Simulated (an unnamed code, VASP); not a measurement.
# Cross-check of Hf (0001) between VASP and the unnamed code, part 2 of 2

Aim: how closely do two programs agree when they are given the same cell, functional and k mesh? Of the first pair: The structure shown is the start of the unnamed-code relaxation below; VASP solves that cell, so the two are compared at the walk's first step.

VASP 6.6.1 and the unnamed code.

So far: The structure; the unnamed code: relaxation, PBEsol; VASP: single point, PBEsol, start cell, pair 1.

### Step 4. Side by side

Known differences besides the potentials themselves: the data sets hold 104 valence electrons in the unnamed code (on its default PAW (the set named soft_2) files) and 40 in VASP; the cutoff is 420 eV in the unnamed code and 400 eV in VASP; the unnamed code makes its cores anew for this functional, VASP keeps those of its PBE data sets. Total energies have different zeros and are not compared.

Forces (eV/Å; atoms numbered as in POSCAR):

```csv
atom,"unnamed code x, y, z","VASP x, y, z"
Hf1,"0.000, 0.000, 0.816","0.000, 0.000, 0.847"
Hf2,"0.000, 0.000, -0.835","0.000, 0.000, -0.845"
Hf3,"0.000, 0.000, 0.835","0.000, 0.000, 0.845"
Hf4,"0.000, 0.000, -0.816","0.000, 0.000, -0.847"
```

The forces differ by 14 meV/Å r.m.s., which is 2.8 % of the r.m.s. force of 0.489 eV/Å (both taken over all components). Where the cell holds vacuum, a pressure given here is an average over it and none of the material.

### Step 5. The unnamed code: relaxation, PBEsol

This run makes the geometry at which the two programs are then compared.

The structure compared here is the end of the unnamed-code relaxation.

This is the run of step 2 again, met here at its other cell.

### Step 6. VASP: single point, PBEsol, relaxed atoms in a fixed cell, pair 2

The same cell, functional, mesh and smearing now go to VASP, with its own data sets.

Input file INCAR:

```
SYSTEM = Hf
PREC = Accurate
ENCUT = 400
EDIFF = 1E-06
NELM = 120
ISMEAR = -1
SIGMA = 0.1
LREAL = .FALSE.
ALGO = Normal
GGA = PS
NBANDS = 26
LASPH = .TRUE.
LORBIT = 11
LWAVE = .FALSE.
LCHARG = .FALSE.
ISIF = 2
LDIPOL = .TRUE.
IDIPOL = 3
DIPOL = 0.5 0.5 0.499
LVHAR = .TRUE.
GGA_COMPAT = .FALSE.
NELMDL = -8
KPAR = 4
```

Input file POSCAR:

```
Hf
1.0
    3.2000000000      0.0000000000      0.0000000000
    1.6000000000      2.7712812921      0.0000000000
    0.0000000000      0.0000000000     25.5936000000
Hf
4
Direct
    0.6666666667      0.6666666667      0.3516504126
    0.0000000000      0.0000000000      0.4505501375
    0.6666666667      0.6666666667      0.5512502864
    0.0000000000      0.0000000000      0.6421825260
```

Input file KPOINTS:

```
Automatic mesh
0
Gamma
11 11 1
0 0 0
```

Potentials, in the order of the species: Hf_pv (PBE family, release 64).

On the command line:

```console
$ mpirun -np 4 vasp_std
```

Numbers of over 12 decimals in the logs are rounded to 6 here.

The log of the run:

```text
[banner, memory and clock lines left out]
running    4 mpi-ranks, on    1 nodes
[...]
[... a notice as in an earlier step ...]

 LDA part: xc-table for (Slater+PW92), standard interpolation
 POSCAR, INCAR and KPOINTS ok, starting setup
[...]
entering main loop
       N       E                     dE             d eps       ncg     rms          rms(c)
DAV:   1     0.115304571744E+03    0.11530E+03   -0.20395E+04  1152   0.106E+03
DAV:   2    -0.345953678807E+02   -0.14990E+03   -0.14768E+03  1040   0.249E+02
DAV:   3    -0.429732418488E+02   -0.83779E+01   -0.80493E+01  1004   0.441E+01
DAV:   4    -0.433826222976E+02   -0.40938E+00   -0.40365E+00  1212   0.931E+00
[...]
DAV:  68    -0.398888588694E+02   -0.42085E-05   -0.60950E-07   524   0.249E-03    0.693E-03
DAV:  69    -0.398888606981E+02   -0.18287E-05   -0.36791E-07   522   0.220E-03    0.323E-03
DAV:  70    -0.398888613798E+02   -0.68170E-06   -0.11434E-07   470   0.116E-03
   1 F= -.39888861E+02 E0= -.39798403E+02  d E =-.180916E+00
```

OUTCAR, selected parts (step 6):

```text
  Total       -3.8636851     -3.8636851     -2.5668241      0.0000000      0.0000000     -0.0000000
  in kB      -27.2740947    -27.2740947    -18.1194380      0.0000000      0.0000000     -0.0000000
  external PRESSURE =     -24.2225424 kB  Pullay stress =       0.0000000 kB

 POSITION                                       TOTAL-FORCE (eV/Angst)
 -----------------------------------------------------------------------------------
      3.20000      1.84752      9.00000        -0.000000     -0.000000      0.933032
      0.00000      0.00000     11.53120         0.000000     -0.000000     -0.904303
      3.20000      1.84752     14.10848         0.000000      0.000000      0.007062
      0.00000      0.00000     16.43576         0.000000     -0.000000     -0.035791
 -----------------------------------------------------------------------------------
    total drift:                               -0.000000     -0.000000     -0.000785

  FREE ENERGIE OF THE ION-ELECTRON SYSTEM (eV)
  ---------------------------------------------------
  free  energy   TOTEN  =       -39.8888613798 eV

  energy  without entropy=      -39.7079451500  energy(sigma->0) =      -39.79840326

[... 2 parts as in an earlier step ...]

[... 1 further part left out ...]
[key lines of the parts left out:]
E-fermi :  -0.6975
```

### Step 7. Side by side

What differs besides the data sets and the points named for the pairs above, as far as they apply: the data sets hold 104 valence electrons in the unnamed code (on its default PAW (the set named soft_2) files) and 40 in VASP. Total energies have different zeros and are not compared.

Both answers:

```csv
quantity,unnamed code,VASP,difference
"work function, lower of the two faces (eV)",4.38,4.38,0.00
"work function, higher of the two faces (eV)",4.45,4.45,0.00
```

Forces (eV/Å; atoms numbered as in POSCAR):

```csv
atom,"unnamed code x, y, z","VASP x, y, z"
Hf1,"0.000, 0.000, 0.900","0.000, 0.000, 0.933"
Hf2,"0.000, 0.000, -0.888","0.000, 0.000, -0.904"
Hf3,"0.000, 0.000, -0.017","0.000, 0.000, 0.007"
Hf4,"0.000, 0.000, 0.006","0.000, 0.000, -0.036"
```

The forces differ by 17 meV/Å r.m.s., which is 4.6 % of the r.m.s. force of 0.375 eV/Å (both taken over all components). Where the cell holds vacuum, a pressure given here is an average over it and none of the material.

### Step 8. What the set-up changes

Further runs change the set-up of one program: the unnamed code's method, potentials or start, or VASP's data sets, cutoff or form of LDA. The table gives the unnamed code less VASP for each quantity, since a change that brings one quantity closer may part another.

```csv
run,r.m.s. force difference (meV/Å),"work function, lower of the two faces (eV)","work function, higher of the two faces (eV)"
as above,17,0.0035,2.7e-4
VASP with the data sets Hf_sv and a cutoff of 520 eV,13,0.0022,-3.0e-5
```

### Step 9. VASP: single point, PBEsol, pair 3

A single point takes one fixed geometry, so differences don't come from the geometry; what else differs is listed under the comparison. This pair takes another cell of the material, with 16 atoms against 4 for the pair before.

Edit INCAR of step 6 so:

```diff
@@ -10,3 +10,3 @@
 GGA = PS
-NBANDS = 26
+NBANDS = 99
 LASPH = .TRUE.
@@ -18,3 +18,3 @@
 IDIPOL = 3
-DIPOL = 0.5 0.5 0.499
+DIPOL = 0.5 0.5 0.436
 LVHAR = .TRUE.
```

Input file POSCAR:

```
Hf
1.0
    6.4000000000      0.0000000000      0.0000000000
    3.2000000000      5.5425625842      0.0000000000
    0.0000000000      0.0000000000     29.3207626968
Hf
16
Direct
    0.3333333333      0.3333333333      0.3069497234
    1.0000000000      1.0000000000      0.3932776278
    0.3333333333      0.3333333333      0.4832806509
    1.0000000000      1.0000000000      0.5542700186
    0.3333333333      0.8333333333      0.3069497234
    1.0000000000      0.5000000000      0.3932776278
    0.3423451038      0.8288274481      0.4797066021
    0.9953364389      0.5023317805      0.5640682205
    0.8333333333      0.3333333333      0.3069497234
    0.5000000000      1.0000000000      0.3932776278
    0.8288274481      0.3423451038      0.4797066021
    0.5023317805      0.9953364389      0.5640682205
    0.8333333333      0.8333333333      0.3069497234
    0.5000000000      0.5000000000      0.3932776278
    0.8288274481      0.8288274481      0.4797066021
    0.5023317805      0.5023317805      0.5640682205
```

Input file KPOINTS:

```
Automatic mesh
0
Gamma
6 6 1
0 0 0
```

On the command line:

```console
$ mpirun -np 4 vasp_std
```

The log of the run:

```text
[banner, memory and clock lines left out]
running    4 mpi-ranks, on    1 nodes
[...]
[... a notice as in an earlier step ...]

 LDA part: xc-table for (Slater+PW92), standard interpolation
 POSCAR, INCAR and KPOINTS ok, starting setup
[...]
entering main loop
       N       E                     dE             d eps       ncg     rms          rms(c)
DAV:   1     0.638267313710E+03    0.63827E+03   -0.78305E+04  1874   0.109E+03
DAV:   2    -0.112742699814E+03   -0.75101E+03   -0.72579E+03  1633   0.283E+02
DAV:   3    -0.169279063112E+03   -0.56536E+02   -0.53769E+02  1676   0.560E+01
DAV:   4    -0.173360533908E+03   -0.40815E+01   -0.39362E+01  2004   0.125E+01
[...]
DAV:  56    -0.159356604631E+03   -0.18664E-05   -0.12651E-07   828   0.918E-04    0.310E-03
DAV:  57    -0.159356605641E+03   -0.10103E-05   -0.12074E-07   804   0.649E-04    0.143E-03
DAV:  58    -0.159356605835E+03   -0.19365E-06   -0.48519E-08   780   0.365E-04
   1 F= -.15935661E+03 E0= -.15896308E+03  d E =-.787060E+00
```

OUTCAR, selected parts (step 9):

```text
  Total      -16.2200933    -16.2200933    -11.7892013      0.0000000      0.0000000      0.0000000
  in kB      -24.9860778    -24.9860778    -18.1605553      0.0000000      0.0000000      0.0000000
  external PRESSURE =     -22.7109037 kB  Pullay stress =       0.0000000 kB

 POSITION                                       TOTAL-FORCE (eV/Angst)
 -----------------------------------------------------------------------------------
      3.20000      1.84752      9.00000         0.000000      0.000000      0.919707
      0.00000      0.00000     11.53120         0.000000      0.000000     -1.056985
      3.20000      1.84752     14.17016         0.000000      0.000000      0.198531
      0.00000      0.00000     16.25162         0.000000      0.000000      0.870805
      4.80000      4.61880      9.00000        -0.041901      0.024192      0.898443
      1.60000      2.77128     11.53120         0.077169     -0.044554     -0.844069
      4.84326      4.59383     14.06536        -0.005797      0.003347      0.216768
      7.97761      2.78421     16.53891        -0.044495      0.025689     -0.581828
      6.40000      1.84752      9.00000         0.000000     -0.048383      0.898443
      3.20000      0.00000     11.53120         0.000000      0.089107     -0.844069
      6.40000      1.89747     14.06536         0.000000     -0.006694      0.216768
      6.40000      5.51671     16.53891        -0.000000     -0.051379     -0.581828
      8.00000      4.61880      9.00000         0.041901      0.024192      0.898443
      4.80000      2.77128     11.53120        -0.077169     -0.044554     -0.844069
      7.95674      4.59383     14.06536         0.005797      0.003347      0.216768
      4.82239      2.78421     16.53891         0.044495      0.025689     -0.581828
 -----------------------------------------------------------------------------------
    total drift:                                0.000001      0.000000      0.001854

  FREE ENERGIE OF THE ION-ELECTRON SYSTEM (eV)
  ---------------------------------------------------
  free  energy   TOTEN  =      -159.3566058347 eV

  energy  without entropy=     -158.5695456246  energy(sigma->0) =     -158.96307573

[... 3 further parts left out ...]
[key lines of the parts left out:]
E-fermi :  -1.1567
```

### Step 10. The unnamed code: single point, PBEsol, pair 3

The same cell, functional, mesh and smearing now go to the unnamed code, which takes its cutoff from its data sets.

The cell is taken from a series of runs on this material, whose earlier steps may have relaxed, scaled, displaced or heated it; both programs get it as it stands.

Input file input.yaml:

```yaml
crystal:
  lattice:
    - [6.4, 0.0, 0.0]
    - [3.2, 5.5425625842, 0.0]
    - [0.0, 0.0, 29.3207626968]
  atoms:
    - { symbol: Hf, position: [0.3333333333, 0.3333333333, 0.3069497234] }
    - { symbol: Hf, position: [0.0, 0.0, 0.3932776278] }
    - { symbol: Hf, position: [0.3333333333, 0.3333333333, 0.4832806509] }
    - { symbol: Hf, position: [0.0, 0.0, 0.5542700186] }
    - { symbol: Hf, position: [0.3333333333, 0.8333333333, 0.3069497234] }
    - { symbol: Hf, position: [0.0, 0.5, 0.3932776278] }
    - { symbol: Hf, position: [0.3423451038, 0.8288274481, 0.4797066021] }
    - { symbol: Hf, position: [-0.0046635611, 0.5023317805, 0.5640682205] }
    - { symbol: Hf, position: [0.8333333333, 0.3333333333, 0.3069497234] }
    - { symbol: Hf, position: [0.5, 0.0, 0.3932776278] }
    - { symbol: Hf, position: [0.8288274481, 0.3423451038, 0.4797066021] }
    - { symbol: Hf, position: [0.5023317805, -0.0046635611, 0.5640682205] }
    - { symbol: Hf, position: [0.8333333333, 0.8333333333, 0.3069497234] }
    - { symbol: Hf, position: [0.5, 0.5, 0.3932776278] }
    - { symbol: Hf, position: [0.8288274481, 0.8288274481, 0.4797066021] }
    - { symbol: Hf, position: [0.5023317805, 0.5023317805, 0.5640682205] }
kpoints:
  mp_grid: { grid: [6, 6, 1] }
hamiltonian:
  xc: pbesol
scf:
  occupations: { method: fermi_dirac, width: 0.1 }
  convergence: { dr2_threshold: 1.0e-08 }
efield:
  axis: 3
  dipole_correction: true
  ramp_position: 0.97
  ramp_width: 0.06
output:
  write_potential: true
  write_density: true
  volumetric_format: npy
```

On the command line:

```console
$ dft run input.yaml --threads 4 --pin off --max-ram 12288MiB --backend cpu --events-out ev --progress --plain --runs-dir out
```

The log of the run:

```text
[...]
Crystal: 16 atoms, lattice volume = 1040.078 Å³
Basis set: ecut = 420 eV, 20425 PW (Γ)
Bands: 250, of which v1, the nominal top of the filled ones, is band 208 counted from 1 (207 counted from 0)
Symmetry: 6 space group operations
[...]
k-points: 7 of 36 (time reversal used)
[...]
SCF iter   1: F=—  HF=-249560.111015 eV  |F-HF|=—  |Δ(HF+E_count)|=         —  Δρ=7.11e-3  dr2=1.23e1  ethr=1.77e-3  p=-0.004 e·Å  D=-6.64e-4 V/Å  ΔV_dip=0.02 eV  dr2_dipole=1.55e-1  V_vac-E_F(+/−)=4.63/4.61 eV  ⟨swp⟩=6.1  Hψ=5698  notcnv=0  defer=11
[...]
SCF iter  11: F=—  HF=-249559.756375 eV  |F-HF|=—  |Δ(HF+E_count)|=   4.30e-8  Δρ=6.44e-7  dr2=1.33e-8  ethr=2.19e-11  p=0.022 e·Å  D=3.75e-3 V/Å  ΔV_dip=-0.11 eV  dr2_dipole=1.12e-9  V_vac-E_F(+/−)=4.34/4.45 eV  ⟨swp⟩=2.4  Hψ=3170  notcnv=0  defer=45
[...]
k-point 1: bands = [... 204 lower, 4.1228, 4.1495, 4.3186, 4.3842, 4.4115, 4.4124, 4.5706, 4.7259, ... 38 higher]
  k-point 2: bands = [... 204 lower, 3.8365, 3.8696, 3.9604, 3.9981, 4.0222, 4.0755, 4.2568, 4.3165, ... 38 higher]
  k-point 6: bands = [... 204 lower, 3.5675, 3.5743, 3.5777, 3.6234, 3.6296, 3.6389, 3.9749, 4.0101, ... 38 higher]
```

Elapsed: 1.8 min, on 4 threads of Arm Neoverse V1, shared host; peak memory 5.2 GiB.

### Step 11. Comparison

What differs besides the data sets and the points named for the pairs above, as far as they apply: the data sets hold 416 valence electrons in the unnamed code (on its default PAW (the set named soft_2) files) and 160 in VASP. Total energies have different zeros and are not compared.

Both answers:

```csv
quantity,unnamed code,VASP,difference
"work function, lower of the two faces (eV)",4.34,4.34,0.00
"work function, higher of the two faces (eV)",4.45,4.45,0.00
```

Where the cell holds vacuum, a pressure given here is an average over it and none of the material.

### Step 12. What came out

- r.m.s. force difference (single point, PBEsol, start cell, pair 1): 2.8 % of the r.m.s. force
- r.m.s. force difference (single point, PBEsol, relaxed atoms in a fixed cell, pair 2): 4.6 % of the r.m.s. force
- difference in work function, lower of the two faces (single point, PBEsol, pair 3): -7.0e-5 eV

What this shows: The r.m.s. force difference is 4.6 % of the r.m.s. force (single point, PBEsol, relaxed atoms in a fixed cell, pair 2), beyond the 3 % picked in this series as the mark of a large difference. The data sets hold unlike numbers of valence electrons (104 in the unnamed code and 40 in VASP and 416 in the unnamed code and 160 in VASP), so part of the differences may come from the potentials. Single point, PBEsol, relaxed atoms in a fixed cell, pair 2, VASP with the data sets Hf_sv and a cutoff of 520 eV: the difference in work function, lower of the two faces goes from 0.0035 to 0.0022 eV; the difference in work function, higher of the two faces goes from 2.7e-4 to -3.0e-5 eV. Such differences can come from data sets, numerical settings and the points named under the comparisons, not from the functional's error against experiment.

[Lines on the potential files, build, host, timing and source positions are cut from VASP's logs without a mark.]

[Logs are printed without paths, hosts, clocks, repeated set-up lines and the standing remarks that a program may print on its own settings, such as how far it seeks lower states.]

[Hosts, paths, dates, database ids (printed as entryN), source tags and the programs' standing remarks are cut or masked in the printed files.]

[VASP runs that did not converge can be left out without a line of their own.]
